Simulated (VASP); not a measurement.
Here is the system:

```
MnSb
1.0
    2.06469    -3.57614     0.00000
    2.06469     3.57614     0.00000
    0.00000     0.00000     5.71542
Mn Sb
2 2
Direct
  0.00000   0.00000   0.50000
  0.00000   0.00000   0.00000
  0.33333   0.66667   0.25000
  0.66667   0.33333   0.75000
```
Starting moments (μB, in the order of the record's atoms Mn Mn Sb Sb): 3.8 3.8 -0.2 -0.2.

Level of theory: r2SCAN+rVV10, VASP's PBE PAW potentials (set 64) (plane waves; VASP 6.6.1). Settings: 520 eV cut-off, 10×10×6 Γ-centred mesh, tetrahedra with Blöchl corrections, potentials Mn_pv Sb.

Q: Give the spin-up energies of bands 12 to 25 at the high-symmetry points, in eV from the Fermi level.

A: 
```csv
band,Γ,M,K,A,L,H
12,-4.26,-4.27,-4.01,-4.11,-4.05,-4.88
13,-3.88,-3.49,-4.01,-3.96,-3.84,-3.91
14,-3.88,-3.37,-3.74,-3.96,-3.84,-3.91
15,-3.53,-3.34,-3.30,-3.50,-3.38,-3.49
16,-3.53,-3.27,-3.30,-3.50,-3.38,-3.49
17,-2.82,-3.12,-2.92,-3.50,-3.19,-3.27
18,-2.82,-2.97,-2.92,-3.50,-3.19,-3.27
19,-1.40,-2.82,-2.78,-0.79,-3.14,-2.58
20,0.38,-2.79,-2.37,-0.79,-3.14,-2.58
21,0.38,-2.53,-1.15,1.55,-0.25,-2.51
22,2.03,-1.49,-1.15,1.55,-0.25,-2.51
23,2.03,0.27,-0.25,1.55,0.98,3.03
24,2.85,3.00,-0.25,1.55,0.98,3.03
25,3.12,3.38,1.98,4.65,4.11,5.82
```

Q: Give the spin-down energies of bands 12 to 25 at the high-symmetry points, in eV from the Fermi level.

A: 
| band | Γ | M | K | A | L | H |
|---|---|---|---|---|---|---|
| 12 | -0.72 | -2.59 | -2.65 | -1.78 | -2.32 | -4.58 |
| 13 | 0.32 | -2.54 | -2.65 | -1.78 | -1.75 | -1.28 |
| 14 | 0.32 | -2.17 | -2.49 | -1.78 | -1.75 | -1.28 |
| 15 | 0.44 | -0.86 | 0.22 | 1.07 | 0.71 | 0.94 |
| 16 | 0.44 | 1.09 | 1.15 | 1.07 | 0.71 | 0.94 |
| 17 | 0.77 | 1.30 | 1.23 | 1.07 | 1.48 | 1.31 |
| 18 | 0.77 | 1.37 | 1.23 | 1.07 | 1.48 | 1.31 |
| 19 | 2.18 | 1.43 | 1.81 | 1.16 | 1.50 | 1.64 |
| 20 | 2.18 | 2.10 | 1.81 | 1.16 | 1.50 | 1.64 |
| 21 | 2.46 | 2.29 | 2.30 | 3.41 | 2.42 | 2.08 |
| 22 | 3.30 | 2.44 | 2.30 | 3.41 | 2.42 | 2.08 |
| 23 | 3.34 | 3.71 | 2.83 | 3.41 | 3.40 | 4.57 |
| 24 | 4.40 | 4.82 | 2.83 | 3.41 | 3.40 | 4.57 |
| 25 | 4.40 | 4.90 | 4.58 | 5.82 | 5.04 | 6.63 |

It has no gap at this level: it comes out as a metal or semimetal.

The compound is MnSb in the NiAs type structure. It was relaxed first.
